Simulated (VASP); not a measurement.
## Sound and unsound inputs on LaSi3Ru

Aim: change the input of a sound run on LaSi3Ru piece by piece and see what each change does. All runs use r2SCAN. The start is a computed cell from the Materials Project.

Method: r2SCAN; plane waves and PAW (La, Si, Ru_pv), in VASP 6.6.1.

### 1. The structure

The structure is tetragonal, space group I4mm (No. 107). The conventional cell has a = 4.265 Å, b = 4.265 Å, c = 9.964 Å, α = 90.00°, β = 90.00°, γ = 90.00°. Nearest to La lie 12 Si at 3.12 to 3.37 Å and 5 Ru at 3.39 to 3.42 Å. Nearest to Si lie 1 Ru at 2.37 Å and 4 Si at 2.65 Å and 4 La at 3.12 Å. Nearest to Si lie 2 Ru at 2.38 Å and 6 Si at 2.65 to 3.02 Å and 4 La at 3.19 to 3.37 Å. Ru has 5 Si at 2.37 to 2.38 Å and 5 La at 3.39 to 3.42 Å nearest. Farther neighbours are not listed.

Structure file:

```
La Si Ru
1.0
    -2.13273    2.13273    4.98223
     2.13273   -2.13273    4.98223
     2.13273    2.13273   -4.98223
La Si Ru
1 3 1
Direct
  0.99929 0.99929 0.00000
  0.41773 0.41773 0.00000
  0.26066 0.76066 0.50000
  0.76066 0.26066 0.50000
  0.65565 0.65565 0.00000
```

### 2. Reference run

A single point gives energy, forces and stress at these settings. r2SCAN adds the kinetic-energy density, costs more than a GGA and is run with LASPH.

File INCAR:

```
SYSTEM = LaSi3Ru
PREC = Accurate
ENCUT = 400
EDIFF = 1E-06
NELM = 100
ISMEAR = -1
SIGMA = 0.05
LREAL = .FALSE.
ALGO = Normal
METAGGA = R2SCAN
LASPH = .TRUE.
NBANDS = 24
LORBIT = 11
LWAVE = .FALSE.
LCHARG = .FALSE.
KPAR = 4
ISIF = 2
```

File POSCAR:

```
LaSi3Ru
1.0
   -2.1327286600      2.1327286600      4.9822326100
    2.1327286600     -2.1327286600      4.9822326100
    2.1327286600      2.1327286600     -4.9822326100
La Si Ru
1 3 1
Direct
    0.9992937100      0.9992937100      0.0000000000
    0.4177275300      0.4177275300      0.0000000000
    0.2606647200      0.7606647200      0.5000000000
    0.7606647200      0.2606647200      0.5000000000
    0.6556503100      0.6556503100      0.0000000000
```

File KPOINTS:

```
Automatic mesh
0
Gamma
6 6 6
0 0 0
```

The projector-augmented-wave data sets are La, Si and Ru_pv (PBE family, release 64).

Launch:

```sh
> mpirun -np 4 vasp_std
```

What it wrote:

```text
[banner, memory and clock lines left out]
running    4 mpi-ranks, on    1 nodes
 distrk:  each k-point on    1 cores,    4 groups
 distr:  one band on    1 cores,    1 groups

 POSCAR found type information on POSCAR LaSiRu
 POSCAR found :  3 types and       5 ions
|                                                                             |
|               ----> ADVICE to this user running VASP <----                  |
|                                                                             |
|     You enforced a specific xc type in the INCAR file but a different       |
|     [... a line on the potential file left out ...]
|     I HOPE YOU KNOW WHAT YOU ARE DOING!                                     |
|                                                                             |

 LDA part: xc-table for (None), standard interpolation
 POSCAR, INCAR and KPOINTS ok, starting setup
 FFT: planning ... GRIDC
 FFT: planning ... GRID_SOFT
 FFT: planning ... GRID
 WAVECAR not read
 entering main loop
       N       E                     dE             d eps       ncg     rms          rms(c)
DAV:   1     0.192556972156E+03    0.19256E+03   -0.14841E+04  1816   0.162E+03
DAV:   2    -0.569382933342E+02   -0.24950E+03   -0.24068E+03  1680   0.333E+02
DAV:   3    -0.929264162049E+02   -0.35988E+02   -0.34855E+02  2304   0.118E+02
DAV:   4    -0.950800471514E+02   -0.21536E+01   -0.21381E+01  2408   0.332E+01
DAV:   5    -0.951917410494E+02   -0.11169E+00   -0.11160E+00  2104   0.591E+00    0.180E+01
DAV:   6    -0.855846989972E+02    0.96070E+01   -0.13378E+01  2032   0.270E+01    0.606E+00
DAV:   7    -0.851572759053E+02    0.42742E+00   -0.46760E+00  2448   0.168E+01    0.506E+00
DAV:   8    -0.851531615193E+02    0.41144E-02   -0.42197E-01  2280   0.497E+00    0.200E+00
DAV:   9    -0.851576443932E+02   -0.44829E-02   -0.17237E-01  2216   0.296E+00    0.828E-01
DAV:  10    -0.851568086861E+02    0.83571E-03   -0.33271E-02  2472   0.156E+00    0.158E-01
DAV:  11    -0.851572680169E+02   -0.45933E-03   -0.20381E-03  2368   0.274E-01    0.802E-02
DAV:  12    -0.851574866443E+02   -0.21863E-03   -0.59883E-04  2520   0.140E-01    0.481E-02
DAV:  13    -0.851575121437E+02   -0.25499E-04   -0.26908E-04  2224   0.106E-01    0.125E-02
DAV:  14    -0.851575211768E+02   -0.90331E-05   -0.10383E-04  2640   0.690E-02    0.110E-02
DAV:  15    -0.851575836579E+02   -0.62481E-04   -0.15414E-04  2096   0.759E-02    0.177E-02
DAV:  16    -0.851575094031E+02    0.74255E-04   -0.30460E-04  2064   0.117E-01    0.116E-02
DAV:  17    -0.851575105950E+02   -0.11919E-05   -0.33659E-05  2672   0.223E-02    0.902E-03
DAV:  18    -0.851575084356E+02    0.21594E-05   -0.44625E-06  2024   0.107E-02    0.112E-02
DAV:  19    -0.851575046303E+02    0.38053E-05   -0.57769E-06  2368   0.118E-02    0.143E-02
DAV:  20    -0.851575014943E+02    0.31360E-05   -0.21965E-06  1768   0.832E-03    0.168E-02
DAV:  21    -0.851575056570E+02   -0.41627E-05   -0.25826E-06  1792   0.106E-02    0.130E-02
DAV:  22    -0.851575534824E+02   -0.47825E-04   -0.12024E-04  1920   0.558E-02    0.454E-03
DAV:  23    -0.851575610015E+02   -0.75191E-05   -0.30610E-05  2768   0.298E-02    0.101E-02
DAV:  24    -0.851575514044E+02    0.95972E-05   -0.55123E-05  1976   0.560E-02    0.901E-04
DAV:  25    -0.851577195708E+02   -0.16817E-03   -0.13798E-03  1952   0.261E-01    0.374E-02
DAV:  26    -0.851575386856E+02    0.18089E-03   -0.11707E-03  2136   0.274E-01    0.292E-03
DAV:  27    -0.851575143766E+02    0.24309E-04   -0.14333E-04  2440   0.587E-02    0.816E-03
DAV:  28    -0.851588405394E+02   -0.13262E-02   -0.11816E-02  1944   0.728E-01    0.103E-01
DAV:  29    -0.851577185878E+02    0.11220E-02   -0.44248E-03  2136   0.520E-01    0.577E-02
DAV:  30    -0.851575325828E+02    0.18600E-03   -0.26612E-03  2376   0.287E-01    0.284E-03
DAV:  31    -0.851575277929E+02    0.47899E-05   -0.18919E-04  2056   0.790E-02    0.127E-02
DAV:  32    -0.851575410309E+02   -0.13238E-04   -0.24877E-05  2576   0.326E-02    0.133E-02
DAV:  33    -0.851575469807E+02   -0.59498E-05   -0.79421E-06  2280   0.139E-02    0.882E-03
DAV:  34    -0.851575485079E+02   -0.15272E-05   -0.10030E-06  1624   0.630E-03    0.680E-03
DAV:  35    -0.851575491087E+02   -0.60080E-06   -0.25690E-07  1264   0.526E-03
   1 F= -.85157549E+02 E0= -.85150711E+02  d E =-.136758E-01
```

Wall time 2 min (4 MPI ranks of AMD EPYC 9R45, shared host); peak memory 1.1 GiB.

The logs omit lines about the potential files and the build; timing stands in the text.

OUTCAR, selected parts (step 2):

```text
ion  position               nearest neighbor table
   1  0.999  0.999  0.000-   2 3.12   2 3.12   2 3.12   2 3.12   4 3.19   4 3.19   3 3.19   3 3.19
                             4 3.37   3 3.37   4 3.37   3 3.37   5 3.39   5 3.39   5 3.39   5 3.39
   2  0.418  0.418  0.000-   5 2.37   4 2.65   3 2.65   3 2.65   4 2.65   1 3.12   1 3.12   1 3.12
                             1 3.12
   3  0.261  0.761  0.500-   5 2.38   5 2.38   2 2.65   2 2.65   4 3.02   4 3.02   4 3.02   4 3.02
                             1 3.19   1 3.19   1 3.37   1 3.37
   4  0.761  0.261  0.500-   5 2.38   5 2.38   2 2.65   2 2.65   3 3.02   3 3.02   3 3.02   3 3.02
                             1 3.19   1 3.19   1 3.37   1 3.37
   5  0.656  0.656  0.000-   2 2.37   4 2.38   3 2.38   3 2.38   4 2.38   1 3.39   1 3.39   1 3.39
                             1 3.39   1 3.42

  LATTYP: Found a body centered tetragonal cell.
 ALAT       =     4.2654573200
 C/A-ratio  =     2.3360836770

 Subroutine GETGRP returns: Found  8 space group operations
 (whereof  8 operations were pure point group operations)

The static configuration has the point symmetry C_4v.

 Found     30 irreducible k-points:

   k-points           NKPTS =     30   k-points in BZ     NKDIM =     30   number of bands    NBANDS=     24

   dimension x,y,z NGX =    40 NGY =   40 NGZ =   40
   dimension x,y,z NGXF=    80 NGYF=   80 NGZF=   80

   ENCUT  =  400.0 eV  29.40 Ry    5.42 a.u.   9.50  9.50  9.50*2*pi/ulx,y,z

   NELECT =      37.0000    total number of electrons

 k-points in reciprocal lattice and weights: Automatic mesh
   0.00000000  0.00000000  0.00000000       0.005
   0.16666667 -0.00000000  0.00000000       0.037
   0.33333333 -0.00000000  0.00000000       0.037
   0.50000000  0.00000000  0.00000000       0.019
   0.16666667  0.16666667  0.00000000       0.037
   0.33333333  0.16666667  0.00000000       0.074
   0.50000000  0.16666667  0.00000000       0.074
  -0.33333333  0.16666667 -0.00000000       0.074
  -0.16666667  0.16666667  0.00000000       0.019
[...]
-0.33333333 -0.33333333  0.33333333       0.009
   0.50000000  0.50000000  0.50000000       0.005

 average (electrostatic) potential at core
       1 -99.7447       2 -82.5819       3 -82.7730       4 -82.7730       5 -74.5919

 E-fermi :   9.4700

 k-point     1 :       0.0000    0.0000    0.0000
  band No.  band energies     occupation
    ...
     14       6.6003      2.00000
     15       7.4161      2.00000
     16       7.7149      2.00000
     17       8.6827      2.00000
     18       8.6827      2.00000
     19      10.0641      0.00001
     20      10.0641      0.00001
     21      11.3827      0.00000
     22      12.1211      0.00000
     23      12.3008      0.00000
    ...

 k-point     2 :       0.1667   -0.0000    0.0000
  band No.  band energies     occupation
    ...
     15       7.2507      2.00000
     16       7.6296      2.00000
     17       8.6640      2.00000
     18       8.7128      2.00000
     19       9.4568      1.13132
     20       9.6433      0.06053
     21      11.4576      0.00000
     22      12.1843      0.00000
     23      12.3831      0.00000
     24      12.4691      0.00000

 k-point     3 :       0.3333   -0.0000    0.0000
  band No.  band energies     occupation
    ...
     15       7.4580      2.00000
     16       7.7239      2.00000
     17       8.1575      2.00000
     18       8.5105      2.00000
     19       9.2807      1.95556
     20       9.9105      0.00030
     21      11.5732      0.00000
     22      12.2693      0.00000
     23      12.4842      0.00000
     24      12.5446      0.00000

  Total       -0.1686188     -0.1686188      0.1427997      0.0000000      0.0000000      0.0000000
  in kB       -2.9803096     -2.9803096      2.5239610      0.0000000      0.0000000      0.0000000
  external PRESSURE =      -1.1455527 kB  Pullay stress =       0.0000000 kB

  energy-cutoff  :      400.00
  volume of cell :       90.65
      direct lattice vectors                 reciprocal lattice vectors
    -2.132728660  2.132728660  4.982232610     0.000000000  0.234441450  0.100356615
     2.132728660 -2.132728660  4.982232610     0.234441450  0.000000000  0.100356615
     2.132728660  2.132728660 -4.982232610     0.234441450  0.234441450  0.000000000

 POSITION                                       TOTAL-FORCE (eV/Angst)
 -----------------------------------------------------------------------------------
      0.00000      0.00000      9.95743        -0.000000     -0.000000     -0.066442
      0.00000      0.00000      4.16243         0.000000      0.000000      0.063774
      2.13273      0.00000      2.59738        -0.000000      0.000000      0.009762
      0.00000      2.13273      2.59738         0.000000     -0.000000      0.009762
      0.00000      0.00000      6.53320         0.000000      0.000000     -0.016856
 -----------------------------------------------------------------------------------
    total drift:                               -0.000007     -0.000007      0.003032

  FREE ENERGIE OF THE ION-ELECTRON SYSTEM (eV)
  ---------------------------------------------------
  free  energy   TOTEN  =       -85.1575491087 eV

  energy  without entropy=      -85.1438733260  energy(sigma->0) =      -85.15071122

 total charge
# of ion       s       p       d       f       tot
--------------------------------------------------
    1        1.988   5.681   0.744   0.144   8.557
    2        0.784   0.874   0.000   0.000   1.658
    3        0.774   0.844   0.000   0.000   1.618
    4        0.774   0.844   0.000   0.000   1.618
    5        0.385   6.309   6.243   0.000  12.937
--------------------------------------------------
tot          4.705  14.551   6.988   0.144  26.388

[... 3 further parts left out ...]
```

This run has no spin polarisation. Its electron count is odd, so without a moment it is a metal by construction. The k-mesh is coarse for a metal. The PAW data sets were made with PBE, which is usual practice but a small mismatch for other functionals.

Numbers from this step:

```yaml
scf_cycles: 35
electrons: 37
bands: 24
irreducible_k_points: 30
symmetry_operations: 8
free_energy_toten: -85.1575 eV
energy_at_zero_smearing: -85.1507 eV
fermi_energy: 9.47 eV
pressure: -0.1146 GPa
metallic: yes
```

Force by atom:

```tsv
atom	x (eV/Å)	y (eV/Å)	z (eV/Å)	size
La1	0.0000	0.0000	-0.0664	0.0664
Si2	0.0000	0.0000	0.0638	0.0638
Si3	0.0000	0.0000	0.0098	0.0098
Si4	0.0000	0.0000	0.0098	0.0098
Ru5	0.0000	0.0000	-0.0169	0.0169
```

The pressure is -0.11 GPa and the largest force 0.066 eV/Å, so the cell is not at a minimum at these settings.

### 3. Total energy, forces and stress (r2SCAN), changed input

A single point gives energy, forces and stress at these settings. Some settings are moved from the usual, to see what they do.

INCAR: that of step 2 with these lines changed.

```diff
@@ -3,3 +3,3 @@
 ENCUT = 400
-EDIFF = 1E-06
+EDIFF = 1E-08
 NELM = 100
```

POSCAR is that of step 2.

File KPOINTS:

```
Automatic mesh
0
Monkhorst-Pack
6 6 6
0 0 0
```

Launch:

```sh
> mpirun -np 4 vasp_std
```

What it wrote:

```text
[banner, memory and clock lines left out]
running    4 mpi-ranks, on    1 nodes
 distrk:  each k-point on    1 cores,    4 groups
 distr:  one band on    1 cores,    1 groups

 POSCAR found type information on POSCAR LaSiRu
 POSCAR found :  3 types and       5 ions
 [... a notice as in an earlier step ...]

 LDA part: xc-table for (None), standard interpolation
 POSCAR, INCAR and KPOINTS ok, starting setup
 FFT: planning ... GRIDC
 FFT: planning ... GRID_SOFT
 FFT: planning ... GRID
 WAVECAR not read
 entering main loop
       N       E                     dE             d eps       ncg     rms          rms(c)
DAV:   1     0.231967258120E+03    0.23197E+03   -0.14364E+04  1584   0.165E+03
DAV:   2    -0.533122842592E+02   -0.28528E+03   -0.27641E+03  1576   0.358E+02
DAV:   3    -0.927571445876E+02   -0.39445E+02   -0.38268E+02  2168   0.129E+02
DAV:   4    -0.950608476080E+02   -0.23037E+01   -0.22591E+01  2224   0.344E+01
DAV:   5    -0.951853658468E+02   -0.12452E+00   -0.12443E+00  2024   0.621E+00    0.180E+01
DAV:   6    -0.855777227639E+02    0.96076E+01   -0.13214E+01  1856   0.269E+01    0.604E+00
DAV:   7    -0.851609958696E+02    0.41673E+00   -0.46407E+00  2328   0.169E+01    0.506E+00
DAV:   8    -0.851567467971E+02    0.42491E-02   -0.41598E-01  2152   0.495E+00    0.200E+00
DAV:   9    -0.851610472768E+02   -0.43005E-02   -0.17695E-01  2056   0.302E+00    0.840E-01
DAV:  10    -0.851601621599E+02    0.88512E-03   -0.32992E-02  2296   0.158E+00    0.163E-01
DAV:  11    -0.851606329582E+02   -0.47080E-03   -0.22247E-03  2168   0.279E-01    0.813E-02
DAV:  12    -0.851608400368E+02   -0.20708E-03   -0.54540E-04  2288   0.137E-01    0.444E-02
DAV:  13    -0.851608798596E+02   -0.39823E-04   -0.37354E-04  2184   0.113E-01    0.157E-02
DAV:  14    -0.851609069973E+02   -0.27138E-04   -0.38353E-05  2128   0.617E-02    0.736E-03
DAV:  15    -0.851609109046E+02   -0.39073E-05   -0.12620E-05  2296   0.348E-02    0.814E-03
DAV:  16    -0.851609072504E+02    0.36541E-05   -0.58411E-06  1896   0.220E-02    0.188E-03
DAV:  17    -0.851609072654E+02   -0.15026E-07   -0.81952E-07  2592   0.500E-03    0.984E-04
DAV:  18    -0.851609072301E+02    0.35387E-07   -0.42678E-08  1704   0.132E-03    0.493E-04
DAV:  19    -0.851609072383E+02   -0.82782E-08   -0.11317E-08  1336   0.102E-03
   1 F= -.85160907E+02 E0= -.85154170E+02  d E =-.134740E-01
```

Run time: 61 s. Hardware: 4 MPI ranks; peak memory 1.1 GiB; 4 min of CPU time.

OUTCAR, selected parts (step 3):

```text
The static configuration has the point symmetry C_4v.

 Found     28 irreducible k-points:

   k-points           NKPTS =     28   k-points in BZ     NKDIM =     28   number of bands    NBANDS=     24

   NELECT =      37.0000    total number of electrons

 E-fermi :   9.5023

 k-point     1 :       0.0833    0.0833    0.0833
  band No.  band energies     occupation
    ...
     15       7.5640      2.00000
     16       7.5822      2.00000
     17       8.1844      2.00000
     18       8.7869      2.00000
     19       9.3898      1.80924
     20       9.9628      0.00020
     21      11.5968      0.00000
     22      12.2559      0.00000
     23      12.3972      0.00000
     24      12.4159      0.00000

 k-point     2 :       0.2500    0.0833    0.0833
  band No.  band energies     occupation
    ...
     15       7.5335      2.00000
     16       7.6188      2.00000
     17       7.9899      2.00000
     18       8.6912      2.00000
     19       9.4172      1.69142
     20      10.3896      0.00000
     21      11.7086      0.00000
     22      12.2339      0.00000
     23      12.4474      0.00000
     24      12.5437      0.00000

  Total       -0.0734833     -0.0734833     -0.2163492      0.0000000      0.0000000      0.0000000
  in kB       -1.2988051     -1.2988051     -3.8239370      0.0000000      0.0000000      0.0000000
  external PRESSURE =      -2.1405158 kB  Pullay stress =       0.0000000 kB

 POSITION                                       TOTAL-FORCE (eV/Angst)
 -----------------------------------------------------------------------------------
      0.00000      0.00000      9.95743        -0.000000     -0.000000      0.000028
      0.00000      0.00000      4.16243         0.000000      0.000000      0.063693
      2.13273      0.00000      2.59738        -0.000000     -0.000000     -0.028503
      0.00000      2.13273      2.59738         0.000000      0.000000     -0.028503
      0.00000      0.00000      6.53320         0.000000      0.000000     -0.006716
 -----------------------------------------------------------------------------------
    total drift:                               -0.000008     -0.000008      0.003190

  FREE ENERGIE OF THE ION-ELECTRON SYSTEM (eV)
  ---------------------------------------------------
  free  energy   TOTEN  =       -85.1609072383 eV

  energy  without entropy=      -85.1474332041  energy(sigma->0) =      -85.15417022

 total charge
# of ion       s       p       d       f       tot
--------------------------------------------------
    1        1.988   5.681   0.746   0.143   8.558
    2        0.783   0.872   0.000   0.000   1.655
    3        0.773   0.846   0.000   0.000   1.619
    4        0.773   0.846   0.000   0.000   1.619
    5        0.383   6.308   6.246   0.000  12.937
--------------------------------------------------
tot          4.700  14.553   6.991   0.143  26.388

[... 6 parts as in an earlier step ...]

[... 6 further parts left out ...]
```

Numbers from this step:

- SCF cycles: 19
- irreducible k-points: 28
- free energy (TOTEN): -85.1609 eV
- energy at zero smearing: -85.1542 eV
- Fermi energy: 9.502 eV
- pressure: -0.2141 GPa

Force by atom:

```tsv
atom	x (eV/Å)	y (eV/Å)	z (eV/Å)	size
La1	0.0000	0.0000	0.0000	0.0000
Si2	0.0000	0.0000	0.0637	0.0637
Si3	0.0000	0.0000	-0.0285	0.0285
Si4	0.0000	0.0000	-0.0285	0.0285
Ru5	0.0000	0.0000	-0.0067	0.0067
```

Against the reference run the energy at zero smearing moves by -0.69 meV an atom and the pressure by -0.10 GPa.

(Part 1 of 4 ends here.)

[Lines on the potential files, build, host, timing and source positions are cut from VASP's logs without a mark.]

[Logs are printed without paths, hosts, clocks, repeated set-up lines and the standing remarks that a program may print on its own settings, such as how far it seeks lower states.]

[Hosts, paths, dates, database ids (printed as entryN), source tags and the programs' standing remarks are cut or masked in the printed files.]

[A measured line is paired with the nearest computed mode of its activity, which favours agreement.]

[In band tables of VASP the shares of atoms and orbitals are scaled to a sum of 1 inside the atoms' spheres.]
